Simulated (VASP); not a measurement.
Level of theory: r2SCAN meta-GGA, VASP's PBE PAW potentials (set 64) (plane waves; VASP 6.6.1).

A VASP calculation is set up with these files.

**INCAR**
```
ISMEAR = 0
SIGMA = 0.05
ALGO = Normal   # blocked Davidson
NELM = 100   # most electronic steps
EDIFF = 1E-7   # SCF stop (eV)
LMIXTAU = T
PREC = Accurate
ISIF = 2   # forces and stress, cell fixed
ENCUT = 600   # plane-wave cut-off (eV)
METAGGA = R2SCAN
LASPH = T
LCHARG = F
SYSTEM = BN
LREAL = F
LWAVE = F
```

KPOINTS:
```
Automatic
0
Gamma
12 12 12
```

**POSCAR**
```
BN
1
    0.0000000000     1.7885081098     1.7885081098
    1.8065738483    -0.0180657385     1.8065738483
    1.8065738483     1.8065738483    -0.0180657385
B N
1 1
Direct
  0.0000000000   0.0000000000   0.0000000000
  0.2500000000   0.2500000000   0.2500000000
```

POTCAR, in this order: B N (PBE.64 set). Program: vasp_std.

Output

OUTCAR:
```
 ion  position               nearest neighbor table
   1  0.000  0.000  0.000-   2 1.55   2 1.55   2 1.57   2 1.57
   2  0.250  0.250  0.250-   1 1.55   1 1.55   1 1.57   1 1.57
  LATTYP: Found a body centered orthorhombic cell.
 ALAT       =     2.5293324253
 B/A-ratio  =     1.0202020202
 C/A-ratio  =     1.4284985479
 Subroutine PRICEL returns:
 Original cell was already a primitive cell.
 Subroutine GETGRP returns: Found  4 space group operations
The static configuration has the point symmetry C_2v.
The dynamic configuration has the point symmetry C_2v.
 Subroutine INISYM returns: Found  4 space group operations
 Subroutine IBZKPT returns following result:
 Found    280 irreducible k-points:

 Following reciprocal coordinates:
            Coordinates               Weight
  0.000000  0.000000  0.000000      1.000000
  0.083333 -0.000000 -0.000000      4.000000
  0.166667 -0.000000 -0.000000      4.000000
  0.250000 -0.000000 -0.000000      4.000000
  0.333333 -0.000000 -0.000000      4.000000
  0.416667 -0.000000 -0.000000      4.000000
  0.500000 -0.000000 -0.000000      2.000000
  0.000000  0.083333  0.000000      4.000000
  0.083333  0.083333 -0.000000      4.000000
  0.166667  0.083333 -0.000000      8.000000
  0.250000  0.083333 -0.000000      8.000000
  0.333333  0.083333 -0.000000      8.000000
  0.416667  0.083333 -0.000000      8.000000
  0.500000  0.083333 -0.000000      8.000000
 -0.416667  0.083333  0.000000      8.000000
 -0.333333  0.083333  0.000000      8.000000
 -0.250000  0.083333  0.000000      8.000000
 -0.166667  0.083333  0.000000      8.000000
 -0.083333  0.083333  0.000000      8.000000
  0.000000  0.166667  0.000000      4.000000
  0.083333  0.166667  0.000000      8.000000
  0.166667  0.166667  0.000000      4.000000
  0.250000  0.166667 -0.000000      8.000000
  0.333333  0.166667 -0.000000      8.000000
  0.416667  0.166667 -0.000000      8.000000
  0.500000  0.166667 -0.000000      8.000000
 -0.416667  0.166667  0.000000      8.000000
 -0.333333  0.166667  0.000000      8.000000
 -0.250000  0.166667  0.000000      8.000000
 -0.166667  0.166667  0.000000      8.000000
 -0.083333  0.166667  0.000000      8.000000
  0.000000  0.250000  0.000000      4.000000
  0.083333  0.250000  0.000000      8.000000
  0.166667  0.250000 -0.000000      8.000000
  0.250000  0.250000  0.000000      4.000000
  0.333333  0.250000 -0.000000      8.000000
  0.416667  0.250000 -0.000000      8.000000
  0.500000  0.250000 -0.000000      8.000000
 -0.416667  0.250000  0.000000      8.000000
 -0.333333  0.250000  0.000000      8.000000
   k-points           NKPTS =    280   k-points in BZ     NKDIM =    280   number of bands    NBANDS=      8
   number of dos      NEDOS =    301   number of ions     NIONS =      2
   total plane-waves  NPLWV =   8000
   dimension x,y,z NGX =    20 NGY =   20 NGZ =   20
   dimension x,y,z NGXF=    40 NGYF=   40 NGZF=   40
   ions per type =               1   1
   PREC   = accura    normal or accurate (medium, high low for compatibility)
   ISTART =      0    job   : 0-new  1-cont  2-samecut
   ICHARG =      2    charge: 1-file 2-atom 10-const
   ISPIN  =      1    spin polarized calculation?
   LNONCOLLINEAR =      F non collinear calculations
   LSORBIT =      F    spin-orbit coupling
   INIWAV =      1    electr: 0-lowe 1-rand  2-diag
   ENCUT  =  600.0 eV  44.10 Ry    6.64 a.u.   5.05  5.10  5.10*2*pi/ulx,y,z
   NELM   =    100;   NELMIN=  2; NELMDL= -5     # of ELM steps
   EDIFF  = 0.1E-06   stopping-criterion for ELM
   LREAL  =      F    real-space projection
...
```

### OSZICAR
```
       N       E                     dE             d eps       ncg     rms          rms(c)
DAV:   1     0.104091014715E+02    0.10409E+02   -0.58473E+03  4664   0.114E+03
DAV:   2    -0.221431067941E+02   -0.32552E+02   -0.31410E+02  6200   0.212E+02
DAV:   3    -0.224147789204E+02   -0.27167E+00   -0.27167E+00  5296   0.221E+01
DAV:   4    -0.224150992313E+02   -0.32031E-03   -0.32031E-03  6384   0.658E-01
DAV:   5    -0.224150993170E+02   -0.85767E-07   -0.85767E-07  5088   0.874E-03    0.662E+00
DAV:   6    -0.189103038175E+02    0.35048E+01   -0.17775E+00  6360   0.115E+01    0.401E+00
DAV:   7    -0.194295334323E+02   -0.51923E+00   -0.12328E+00  5224   0.903E+00    0.163E+00
DAV:   8    -0.181709273672E+02    0.12586E+01   -0.98778E-01  4592   0.824E+00    0.176E+00
DAV:   9    -0.191644596044E+02   -0.99353E+00   -0.22808E-01  4544   0.520E+00    0.413E-01
DAV:  10    -0.191690211905E+02   -0.45616E-02   -0.52978E-02  6096   0.209E+00    0.146E-01
DAV:  11    -0.191658676090E+02    0.31536E-02   -0.38264E-03  4480   0.960E-01    0.774E-02
DAV:  12    -0.191678968935E+02   -0.20293E-02   -0.13724E-03  4480   0.464E-01    0.229E-02
DAV:  13    -0.191677295536E+02    0.16734E-03   -0.90359E-05  4928   0.988E-02    0.793E-03
DAV:  14    -0.191677522590E+02   -0.22705E-04   -0.74487E-06  4704   0.371E-02    0.513E-03
DAV:  15    -0.191677604670E+02   -0.82080E-05   -0.13670E-06  4728   0.183E-02    0.204E-03
DAV:  16    -0.191677617925E+02   -0.13255E-05   -0.48568E-07  5456   0.907E-03    0.103E-03
DAV:  17    -0.191677613086E+02    0.48389E-06   -0.45441E-08  2248   0.314E-03    0.659E-04
DAV:  18    -0.191677615220E+02   -0.21334E-06   -0.29943E-08  2240   0.199E-03    0.222E-04
DAV:  19    -0.191677614947E+02    0.27237E-07   -0.28588E-09  2240   0.666E-04
   1 F= -.19167761E+02 E0= -.19167761E+02  d E =-.574649E-20
```

File OUTCAR:
```
------------------------ aborting loop because EDIFF is reached ----------------------------------------
  FORCE on cell =-STRESS in cart. coord.  units (eV):
  Direction    XX          YY          ZZ          XY          YZ          ZX
  --------------------------------------------------------------------------------------
  Total        0.0083270      0.0239477      0.0239477      0.0000000      0.6869412      0.0000000
  in kB        1.1314830      3.2540286      3.2540286      0.0000000     93.3418498      0.0000000
  external PRESSURE =       2.5465134 kB  Pullay stress =       0.0000000 kB
  volume of cell :       11.79
      direct lattice vectors                 reciprocal lattice vectors
     0.000000000  1.788508110  1.788508110    -0.276766987  0.279562613  0.279562613
     1.806573848 -0.018065739  1.806573848     0.276766987 -0.274026719  0.274026719
     1.806573848  1.806573848 -0.018065739     0.276766987  0.274026719 -0.274026719
  FREE ENERGIE OF THE ION-ELECTRON SYSTEM (eV)
  ---------------------------------------------------
  free  energy   TOTEN  =       -19.1677614947 eV

  energy  without entropy=      -19.1677614947  energy(sigma->0) =      -19.16776149
```
(Selected blocks of OUTCAR.)

The compound is BN in the zinc blende structure. This cell was strained or had an atom moved on purpose.
